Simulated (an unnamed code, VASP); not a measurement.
## ZnGaNO (GaN/ZnO(10-10) interface) in two plane-wave programs

Aim: how closely do two programs agree when they are given the same cell, functional and k mesh? Of the first pair: The structure shown is the start of the unnamed-code relaxation below; VASP solves that cell, so the two are compared at the walk's first step.

Method: plane waves, with VASP 6.6.1 beside it; PBEsol, in the unnamed code.

## Step 1: Starting point

The cell holds 40 atoms: 10 Ga, 10 N, 10 Zn and 10 O. Cell: a = 3.189 Å, b = 5.185 Å, c = 27.909 Å, α = 90.0°, β = 90.0°, γ = 90.0°. The structure's axis is c.

As a file:

```xyz
40
Lattice="3.1890 0.0000 0.0000 0.0000 5.1850 0.0000 0.0000 0.0000 27.9087" Properties=species:S:1:pos:R:3 pbc="T T T"
Ga    0.0000    0.0007    0.0000
Ga    1.5945    2.5932    0.9170
Ga    1.5945    0.0007    2.7544
Ga    0.0000    2.5932    3.6713
Ga    0.0000    0.0007    5.5087
Ga    1.5945    2.5932    6.4257
Ga    1.5945    0.0007    8.2631
Ga    0.0000    2.5932    9.1801
Ga    0.0000    0.0007   11.0175
Ga    1.5945    2.5932   11.9344
N     0.0000    1.9541    0.0008
N     1.5945    4.5466    0.9162
N     1.5945    1.9541    2.7551
N     0.0000    4.5466    3.6706
N     0.0000    1.9541    5.5095
N     1.5945    4.5466    6.4249
N     1.5945    1.9541    8.2639
N     0.0000    4.5466    9.1793
N     0.0000    1.9541   11.0182
N     1.5945    4.5466   11.9337
Zn    1.5945    0.0047   13.7962
Zn    0.0000    2.5972   14.7540
Zn    0.0000    0.0047   16.6235
Zn    1.5945    2.5972   17.5813
Zn    1.5945    0.0047   19.4508
Zn    0.0000    2.5972   20.4086
Zn    0.0000    0.0047   22.2781
Zn    1.5945    2.5972   23.2359
Zn    1.5945    0.0047   25.1054
Zn    0.0000    2.5972   26.0633
O     1.5945    1.9759   13.7893
O     0.0000    4.5684   14.7609
O     0.0000    1.9759   16.6166
O     1.5945    4.5684   17.5882
O     1.5945    1.9759   19.4439
O     0.0000    4.5684   20.4155
O     0.0000    1.9759   22.2712
O     1.5945    4.5684   23.2428
O     1.5945    1.9759   25.0985
O     0.0000    4.5684   26.0701
```

## Step 2: unnamed code: relaxation, PBEsol

The unnamed code runs on its default PAW (the set named soft_2) files.

The two programs are compared at the cell with which this relaxation starts, whose forces are those of its first step.

Contents of input.yaml:

```yaml
crystal:
  lattice:
    - [3.189, 0.0, 0.0]
    - [0.0, 5.185, 0.0]
    - [0.0, 0.0, 27.9086988528]
  atoms:
    - { symbol: Ga, position: [0.0, 0.000130547, 0.0] }
    - { symbol: "N", position: [0.0, 0.376869453, 2.74593e-05] }
    - { symbol: Ga, position: [0.5, 0.500130547, 0.0328558385] }
    - { symbol: "N", position: [0.5, 0.876869453, 0.0328283792] }
    - { symbol: Ga, position: [0.5, 0.000130547, 0.098691968] }
    - { symbol: "N", position: [0.5, 0.376869453, 0.0987194273] }
    - { symbol: Ga, position: [0.0, 0.500130547, 0.1315478065] }
    - { symbol: "N", position: [0.0, 0.876869453, 0.1315203472] }
    - { symbol: Ga, position: [0.0, 0.000130547, 0.197383936] }
    - { symbol: "N", position: [0.0, 0.376869453, 0.1974113953] }
    - { symbol: Ga, position: [0.5, 0.500130547, 0.2302397745] }
    - { symbol: "N", position: [0.5, 0.876869453, 0.2302123152] }
    - { symbol: Ga, position: [0.5, 0.000130547, 0.296075904] }
    - { symbol: "N", position: [0.5, 0.376869453, 0.2961033633] }
    - { symbol: Ga, position: [0.0, 0.500130547, 0.3289317425] }
    - { symbol: "N", position: [0.0, 0.876869453, 0.3289042832] }
    - { symbol: Ga, position: [0.0, 0.000130547, 0.3947678721] }
    - { symbol: "N", position: [0.0, 0.376869453, 0.3947953314] }
    - { symbol: Ga, position: [0.5, 0.500130547, 0.4276237105] }
    - { symbol: "N", position: [0.5, 0.876869453, 0.4275962512] }
    - { symbol: Zn, position: [0.5, 0.000915588, 0.494331687] }
    - { symbol: O, position: [0.5, 0.381084412, 0.4940847737] }
    - { symbol: Zn, position: [0.0, 0.500915588, 0.5286523423] }
    - { symbol: O, position: [0.0, 0.881084412, 0.5288992556] }
    - { symbol: Zn, position: [0.0, 0.000915588, 0.5956375477] }
    - { symbol: O, position: [0.0, 0.381084412, 0.5953906344] }
    - { symbol: Zn, position: [0.5, 0.500915588, 0.629958203] }
    - { symbol: O, position: [0.5, 0.881084412, 0.6302051163] }
    - { symbol: Zn, position: [0.5, 0.000915588, 0.6969434083] }
    - { symbol: O, position: [0.5, 0.381084412, 0.696696495] }
    - { symbol: Zn, position: [0.0, 0.500915588, 0.7312640637] }
    - { symbol: O, position: [0.0, 0.881084412, 0.731510977] }
    - { symbol: Zn, position: [0.0, 0.000915588, 0.798249269] }
    - { symbol: O, position: [0.0, 0.381084412, 0.7980023557] }
    - { symbol: Zn, position: [0.5, 0.500915588, 0.8325699243] }
    - { symbol: O, position: [0.5, 0.881084412, 0.8328168376] }
    - { symbol: Zn, position: [0.5, 0.000915588, 0.8995551297] }
    - { symbol: O, position: [0.5, 0.381084412, 0.8993082164] }
    - { symbol: Zn, position: [0.0, 0.500915588, 0.933875785] }
    - { symbol: O, position: [0.0, 0.881084412, 0.9341226983] }
hamiltonian:
  xc: pbesol
kpoints:
  mp_grid: { grid: [10, 6, 1] }
scf:
  occupations: { method: fermi_dirac, width: 0.01 }
  convergence: { dr2_threshold: 1.0e-09 }
output:
  eigenvalues: true
  write_potential: true
  write_density: true
  volumetric_format: npy
  elf: true
relax:
  cell: { fix: [a, b, alpha, beta, gamma] }
  f_tol: 0.01
  max_steps: 40
checkpoint:
  write: sol.run
  compress: false
  write_wavefunctions: false
```

Launch:

```sh
$ dft run input.yaml --threads 4 --pin off --max-ram 16384MiB --backend cpu --events-out ev --progress --plain --runs-dir out
```

Numbers of over 12 decimals in the logs are rounded to 6 here.

The program printed:

```text
Engine: dft, aarch64-unknown-linux-gnu
Pseudopotentials: kind: paw
Pseudopotential: Ga, paw, valence charge 13, recommended cutoff 420 eV (normal), Ga.paw
Pseudopotential: N, paw, valence charge 5, recommended cutoff 420 eV (normal), N.paw
Pseudopotential: Zn, paw, valence charge 12, recommended cutoff 420 eV (normal), Zn.paw
Pseudopotential: O, paw, valence charge 6, recommended cutoff 420 eV (normal), O.paw
Functional definition: PBEsol
  exchange = pbesol_x
  correlation = pbesol_c
Crystal: 40 atoms, lattice volume = 461.469 Å³
Basis set: ecut = 420 eV, 9047 PW (Γ), exchange–correlation on 48×72×384 points (8 copies of the dense FFT grid, shifted against one another)
Bands: 220, of which v1, the nominal top of the filled ones, is band 180 counted from 1 (179 counted from 0)
Symmetry: 2 space group operations
Space group: Pm (ITA 6), of the structure as read, at distance tolerance 7.7e-5 Å
k-points: 24 of 60 (time reversal used)
Non-local potential: Ga, projectors of the file, l = 0: 2, l = 1: 2, l = 2: 3, l = 3: 1
Non-local potential: N, projectors of the file, l = 0: 2, l = 1: 2, l = 2: 1
Non-local potential: Zn, projectors of the file, l = 0: 2, l = 1: 2, l = 2: 3, l = 3: 1
Non-local potential: O, projectors of the file, l = 0: 2, l = 1: 2, l = 2: 1
PAW form: soft (Blöchl's): semilocal exchange-correlation on the pseudo side does not see the compensation charge
PAW frozen core: Ga, regenerated for the run's functional, and the local potential with it (the file was generated under x = pbe(κ = 0.804, μ = 0.219515), c = pbe(β = 0.066725))
PAW frozen core: N, regenerated for the run's functional, and the local potential with it (the file was generated under x = pbe(κ = 0.804, μ = 0.219515), c = pbe(β = 0.066725))
PAW frozen core: Zn, regenerated for the run's functional, and the local potential with it (the file was generated under x = pbe(κ = 0.804, μ = 0.219515), c = pbe(β = 0.066725))
PAW frozen core: O, regenerated for the run's functional, and the local potential with it (the file was generated under x = pbe(κ = 0.804, μ = 0.219515), c = pbe(β = 0.066725))
PAW one-centre angular grid: Ga, 590 points (default); XC on 64 Gauss nodes
PAW one-centre angular grid: N, 110 points (default); XC on 64 Gauss nodes
PAW one-centre angular grid: Zn, 590 points (default); XC on 64 Gauss nodes
PAW one-centre angular grid: O, 110 points (default); XC on 64 Gauss nodes
Initial density: superposition of atomic densities (neutral atoms: chi_scale 0, normalization atom), corrected by the library's trained network
Initial wavefunctions: pseudopotential atomic-orbital guess
Functional: x = pbesol(κ = 0.804, μ = 0.123457), c = pbesol(β = 0.046)
SCF iter   1: F=—  HF=-79649.787510 eV  |F-HF|=—  |Δ(HF+E_count)|=         —  Δρ=1.43e-2  dr2=8.21e-1  ethr=1.77e-3  ⟨swp⟩=6.0  Hψ=19541  notcnv=0  defer=50
preconditioner: auto → Resta (q_TF=auto, 2.618 Å⁻¹)  ε∞=6.1  [insulator: Δε(μ)=0.720 eV  Ē_g=14.553 eV  σ=0.010 eV  W_gap=1.00  n_scr=156 (ndim 8)  ℏωp=32.8 eV  f_vac=0.021  D(μ)=0.00/eV (n_scr^D=0)  ε∞_Penn≈6.1]
SCF iter   2: F=—  HF=-79649.563230 eV  |F-HF|=—  |Δ(HF+E_count)|=   2.24e-1  Δρ=2.18e-3  dr2=1.86e-2  ethr=2.28e-4  ⟨swp⟩=2.0  Hψ=10430  notcnv=0  defer=823
SCF iter   3: F=—  HF=-79649.560985 eV  |F-HF|=—  |Δ(HF+E_count)|=   2.25e-3  Δρ=1.10e-3  dr2=5.61e-3  ethr=5.16e-6  ⟨swp⟩=2.0  Hψ=7174  notcnv=0  defer=823
SCF iter   4: F=—  HF=-79649.560661 eV  |F-HF|=—  |Δ(HF+E_count)|=   3.24e-4  Δρ=4.47e-4  dr2=8.52e-4  ethr=1.56e-6  ⟨swp⟩=2.0  Hψ=6854  notcnv=0  defer=823
SCF iter   5: F=—  HF=-79649.560609 eV  |F-HF|=—  |Δ(HF+E_count)|=   5.17e-5  Δρ=1.59e-4  dr2=1.02e-4  ethr=2.37e-7  ⟨swp⟩=2.0  Hψ=8486  notcnv=0  defer=823
SCF iter   6: F=—  HF=-79649.560622 eV  |F-HF|=—  |Δ(HF+E_count)|=   1.29e-5  Δρ=1.18e-4  dr2=4.01e-5  ethr=2.85e-8  ⟨swp⟩=2.0  Hψ=8297  notcnv=0  defer=823
SCF iter   7: F=—  HF=-79649.560501 eV  |F-HF|=—  |Δ(HF+E_count)|=   1.21e-4  Δρ=3.46e-5  dr2=5.01e-6  ethr=1.11e-8  ⟨swp⟩=2.0  Hψ=8415  notcnv=0  defer=823
SCF iter   8: F=—  HF=-79649.560841 eV  |F-HF|=—  |Δ(HF+E_count)|=   3.41e-4  Δρ=9.52e-6  dr2=3.87e-7  ethr=1.39e-9  ⟨swp⟩=2.0  Hψ=9185  notcnv=0  defer=823
SCF iter   9: F=—  HF=-79649.560842 eV  |F-HF|=—  |Δ(HF+E_count)|=   4.61e-7  Δρ=4.21e-6  dr2=8.71e-8  ethr=1.07e-10  ⟨swp⟩=2.0  Hψ=8426  notcnv=0  defer=823
SCF iter  10: F=—  HF=-79649.560842 eV  |F-HF|=—  |Δ(HF+E_count)|=   4.68e-8  Δρ=2.84e-6  dr2=3.24e-8  ethr=2.42e-11  ⟨swp⟩=2.0  Hψ=8690  notcnv=0  defer=823
SCF iter  11: F=—  HF=-79649.560842 eV  |F-HF|=—  |Δ(HF+E_count)|=   5.25e-9  Δρ=7.97e-7  dr2=2.21e-9  ethr=8.99e-12  ⟨swp⟩=2.0  Hψ=8610  notcnv=0  defer=823
SCF iter  12: F=-79649.560842 eV  HF=-79649.560842 eV  |F-HF|=1.75e-10  |Δ(HF+E_count)|=  9.60e-10  Δρ=4.08e-7  dr2=6.77e-10  ethr=1.00e-12  ⟨swp⟩=13.6  Hψ=36953  notcnv=0
[...]
k-point 2: bands = [... 176 lower, 8.1253, 8.1918, 8.2819, 8.3318, 10.8673, 11.3706, 11.9090, 12.5418, ... 36 higher]
  k-point 23: bands = [... 176 lower, 6.9951, 6.9951, 7.3758, 7.3758, 13.0362, 13.0362, 13.1924, 13.1924, ... 36 higher]
--- Relaxed structure (5 steps of the walk, 5 accepted, 1 SCFs on fresh bases) ---
  F+E_penalty+E_count = -79649.69868849 eV   max|allowed force component| = 8.411e-3 eV/Å   (the final SCF, on the basis selected at the relaxed cell)
  cell:  # Å, volume = 461.5572 Å³
    - [3.189, 0.0, 0.0]
    - [0.0, 5.185, 0]
    - [0.0, 0, 27.914009]
  atoms:
    - { symbol: Ga, position: [0.0, -0.000716691, 0.00157019] }
    - { symbol: N, position: [0.0, 0.368753, 0.00150585] }
    - { symbol: Ga, position: [0.5, 0.491106, 0.033106] }
    - { symbol: N, position: [0.5, 0.867951, 0.032428] }
    - { symbol: Ga, position: [0.5, -0.0074603, 0.098813] }
    - { symbol: N, position: [0.5, 0.368738, 0.099368] }
    - { symbol: Ga, position: [0.0, 0.491429, 0.131909] }
    - { symbol: N, position: [0.0, 0.868423, 0.131400] }
    - { symbol: Ga, position: [0.0, -0.00810584, 0.197371] }
    - { symbol: N, position: [0.0, 0.368547, 0.197841] }
    - { symbol: Ga, position: [0.5, 0.491894, 0.230545] }
    - { symbol: N, position: [0.5, 0.868547, 0.230075] }
    - { symbol: Ga, position: [0.5, -0.00857012, 0.296007] }
    - { symbol: N, position: [0.5, 0.368423, 0.296516] }
    - { symbol: Ga, position: [0.0, 0.492540, 0.329102] }
    - { symbol: N, position: [0.0, 0.868738, 0.328547] }
    - { symbol: Ga, position: [0.0, -0.00889275, 0.394809] }
    - { symbol: N, position: [0.0, 0.367953, 0.395487] }
    - { symbol: Ga, position: [0.5, 0.499283, 0.426346] }
    - { symbol: N, position: [0.5, 0.868754, 0.426410] }
    - { symbol: Zn, position: [0.5, -0.00393782, 0.492378] }
    - { symbol: O, position: [0.5, 0.387191, 0.492169] }
    - { symbol: Zn, position: [0.0, 0.510023, 0.528051] }
    - { symbol: O, position: [0.0, 0.889884, 0.529572] }
    - { symbol: Zn, position: [0.0, 0.00970072, 0.595790] }
    - { symbol: O, position: [0.0, 0.390615, 0.594485] }
    - { symbol: Zn, position: [0.5, 0.510764, 0.629386] }
    - { symbol: O, position: [0.5, 0.890688, 0.630549] }
    - { symbol: Zn, position: [0.5, 0.010566, 0.697178] }
    - { symbol: O, position: [0.5, 0.390840, 0.696080] }
    - { symbol: Zn, position: [0.0, 0.510566, 0.730737] }
    - { symbol: O, position: [0.0, 0.890840, 0.731836] }
    - { symbol: Zn, position: [0.0, 0.010764, 0.798530] }
    - { symbol: O, position: [0.0, 0.390688, 0.797366] }
    - { symbol: Zn, position: [0.5, 0.509701, 0.832125] }
    - { symbol: O, position: [0.5, 0.890615, 0.833431] }
    - { symbol: Zn, position: [0.5, 0.010023, 0.899865] }
    - { symbol: O, position: [0.5, 0.389883, 0.898344] }
    - { symbol: Zn, position: [0.0, 0.496063, 0.935537] }
    - { symbol: O, position: [0.0, 0.887189, 0.935746] }
```

It took 13 min on 4 threads of Arm Neoverse V2, shared host; peak memory 3.3 GiB.

In the SCF lines HF is the Harris–Foulkes energy and dr2 the Hartree energy of the density residual, in eV; the loop may stop once dr2 is under the threshold and the program's other checks hold. Hψ counts applications of the Hamiltonian.

## Step 3: VASP: single point, PBEsol, start cell, pair 1

The same cell, functional, mesh and smearing now go to VASP, with its own data sets.

Lines of VASP's logs that name or quote its potential files are left out.

Contents of INCAR:

```
SYSTEM = ZnGaNO
PREC = Accurate
ENCUT = 520
EDIFF = 1E-06
NELM = 120
ISMEAR = -1
SIGMA = 0.01
LREAL = Auto
ALGO = Normal
GGA = PS
NBANDS = 208
LORBIT = 11
LWAVE = .FALSE.
LCHARG = .FALSE.
ISIF = 2
LASPH = .TRUE.
GGA_COMPAT = .FALSE.
EFERMI = MIDGAP
KPAR = 4
```

Contents of POSCAR:

```
ZnGaNO
1.0
    3.1890000000      0.0000000000      0.0000000000
    0.0000000000      5.1850000000      0.0000000000
    0.0000000000      0.0000000000     27.9086990000
Ga N Zn O
10 10 10 10
Direct
    0.0000000000      0.0001305689      0.0000000000
    0.5000000000      0.5001305689      0.0328558490
    0.5000000000      0.0001305689      0.0986919526
    0.0000000000      0.5001305689      0.1315478016
    0.0000000000      0.0001305689      0.1973839411
    0.5000000000      0.5001305689      0.2302397901
    0.5000000000      0.0001305689      0.2960758938
    0.0000000000      0.5001305689      0.3289317428
    0.0000000000      0.0001305689      0.3947678822
    0.5000000000      0.5001305689      0.4276236954
    0.0000000000      0.3768694311      0.0000274466
    0.5000000000      0.8768694311      0.0328283665
    0.5000000000      0.3768694311      0.0987194351
    0.0000000000      0.8768694311      0.1315203550
    0.0000000000      0.3768694311      0.1974113878
    0.5000000000      0.8768694311      0.2302123076
    0.5000000000      0.3768694311      0.2961033762
    0.0000000000      0.8768694311      0.3289042961
    0.0000000000      0.3768694311      0.3947953289
    0.5000000000      0.8768694311      0.4275962488
    0.5000000000      0.0009155256      0.4943316777
    0.0000000000      0.5009155256      0.5286523388
    0.0000000000      0.0009155256      0.5956375466
    0.5000000000      0.5009155256      0.6299582077
    0.5000000000      0.0009155256      0.6969434154
    0.0000000000      0.5009155256      0.7312640765
    0.0000000000      0.0009155256      0.7982492484
    0.5000000000      0.5009155256      0.8325699095
    0.5000000000      0.0009155256      0.8995551172
    0.0000000000      0.5009155256      0.9338757783
    0.5000000000      0.3810844744      0.4940847655
    0.0000000000      0.8810844744      0.5288992511
    0.0000000000      0.3810844744      0.5953906343
    0.5000000000      0.8810844744      0.6302051199
    0.5000000000      0.3810844744      0.6966965031
    0.0000000000      0.8810844744      0.7315109887
    0.0000000000      0.3810844744      0.7980023361
    0.5000000000      0.8810844744      0.8328168217
    0.5000000000      0.3810844744      0.8993082049
    0.0000000000      0.8810844744      0.9341226906
```

Contents of KPOINTS:

```
Automatic mesh
0
Gamma
10 6 1
0 0 0
```

The projector-augmented-wave data sets are Ga_d, N, Zn and O (PBE family, release 64).

Launch:

```sh
$ mpirun -np 4 vasp_std
```

The program printed:

```text
[banner, memory and clock lines left out]
running    4 mpi-ranks, on    1 nodes
[...]
|                                                                             |
|               ----> ADVICE to this user running VASP <----                  |
|                                                                             |
|     You enforced a specific xc type in the INCAR file but a different       |
|     [... a line on the potential file left out ...]
|     I HOPE YOU KNOW WHAT YOU ARE DOING!                                     |
|                                                                             |

 LDA part: xc-table for (Slater+PW92), standard interpolation
 POSCAR, INCAR and KPOINTS ok, starting setup
[...]
entering main loop
       N       E                     dE             d eps       ncg     rms          rms(c)
DAV:   1     0.611160936352E+04    0.61116E+04   -0.14073E+05 10344   0.295E+03
DAV:   2     0.142726055552E+04   -0.46843E+04   -0.44159E+04  9984   0.888E+02
DAV:   3    -0.154933763618E+02   -0.14428E+04   -0.13640E+04 11560   0.333E+02
DAV:   4    -0.235683674387E+03   -0.22019E+03   -0.21476E+03 11128   0.136E+02
[...]
DAV:  18    -0.228188963414E+03   -0.22418E-05   -0.33989E-05 11600   0.502E-02    0.612E-03
DAV:  19    -0.228188963360E+03    0.54846E-07   -0.11926E-05 11992   0.219E-02    0.445E-03
DAV:  20    -0.228188963331E+03    0.28595E-07   -0.25056E-06  7304   0.149E-02
   1 F= -.22818896E+03 E0= -.22818896E+03  d E =-.585214E-17
```

Hardware: 4 MPI ranks of Intel Xeon Platinum 8488C (Sapphire Rapids), shared host.

From OUTCAR (step 3):

```text
  Total        3.2126034      3.1063623      0.5719860      0.0000000     -0.0176920      0.0000000
  in kB       11.1538508     10.7849918      1.9858804      0.0000000     -0.0614250      0.0000000
  external PRESSURE =       7.9749077 kB  Pullay stress =       0.0000000 kB

 POSITION                                       TOTAL-FORCE (eV/Angst)
 -----------------------------------------------------------------------------------
      0.00000      0.00068      0.00000         0.000000      0.585846      0.376349
      1.59450      2.59318      0.91696         0.000000     -0.348178     -0.356962
      1.59450      0.00068      2.75436         0.000000      0.144915      0.074794
      0.00000      2.59318      3.67133         0.000000     -0.062982     -0.046747
      0.00000      0.00068      5.50873         0.000000      0.013337      0.021463
      1.59450      2.59318      6.42569         0.000000      0.013264     -0.020462
      1.59450      0.00068      8.26309         0.000000     -0.068046      0.044726
      0.00000      2.59318      9.18006         0.000000      0.150587     -0.084939
      0.00000      0.00068     11.01746         0.000000     -0.356504      0.387818
      1.59450      2.59318     11.93442         0.000000      0.562129     -0.246155
      0.00000      1.95407      0.00077         0.000000     -0.336058      0.358600
      1.59450      4.54657      0.91620         0.000000     -0.114565     -0.477347
      1.59450      1.95407      2.75513         0.000000      0.006643      0.174458
      0.00000      4.54657      3.67056         0.000000     -0.006596     -0.079769
[...]
-----------------------------------------------------------------------------------
    total drift:                                0.000000      0.012716      0.001441

  FREE ENERGIE OF THE ION-ELECTRON SYSTEM (eV)
  ---------------------------------------------------
  free  energy   TOTEN  =      -228.1889633309 eV

  energy  without entropy=     -228.1889633309  energy(sigma->0) =     -228.18896333

[... 3 further parts left out ...]
[key lines of the parts left out:]
E-fermi :   3.7951
```

The run ends at a pressure of 0.80 GPa, with forces up to 0.70 eV/Å.

## Step 4: Side by side

Known differences besides the potentials themselves: the cutoff is 420 eV in the unnamed code and 520 eV in VASP (PREC = Accurate, projectors in real space); the unnamed code makes its cores anew for this functional, VASP keeps those of its PBE data sets. Total energies have different zeros and are not compared.

Forces on 9 of the 40 atoms, those with the largest forces and the largest differences (eV/Å; atoms numbered as in POSCAR):

| atom | unnamed code x, y, z | VASP x, y, z |
| --- | --- | --- |
| Ga1 | 0.000, 0.567, 0.338 | 0.000, 0.586, 0.376 |
| Ga9 | 0.000, -0.353, 0.383 | 0.000, -0.357, 0.388 |
| Ga10 | 0.000, 0.547, -0.210 | 0.000, 0.562, -0.246 |
| N11 | 0.000, -0.320, 0.306 | 0.000, -0.336, 0.359 |
| N19 | 0.000, -0.114, 0.494 | 0.000, -0.119, 0.497 |
| N20 | 0.000, -0.286, -0.173 | 0.000, -0.301, -0.223 |
| Zn21 | 0.000, -0.458, -0.400 | 0.000, -0.469, -0.427 |
| Zn30 | 0.000, -0.436, 0.277 | 0.000, -0.446, 0.299 |
| O31 | 0.000, 0.350, -0.468 | 0.000, 0.361, -0.508 |

The forces differ by 11 meV/Å r.m.s., which is 5.7 % of the r.m.s. force of 0.192 eV/Å (both taken over all components).

## Step 5: unnamed code: relaxation, PBEsol

This run makes the geometry at which the two programs are then compared.

The structure compared here is the end of the unnamed-code relaxation.

This is the run of step 2 again, met here at its other cell.

(Part 1 of 2 ends here.)

[Lines on the potential files, build, host, timing and source positions are cut from VASP's logs without a mark.]

[Logs are printed without paths, hosts, clocks, repeated set-up lines and the standing remarks that a program may print on its own settings, such as how far it seeks lower states.]

[Hosts, paths, dates, database ids (printed as entryN), source tags and the programs' standing remarks are cut or masked in the printed files.]

[VASP runs that did not converge can be left out without a line of their own.]
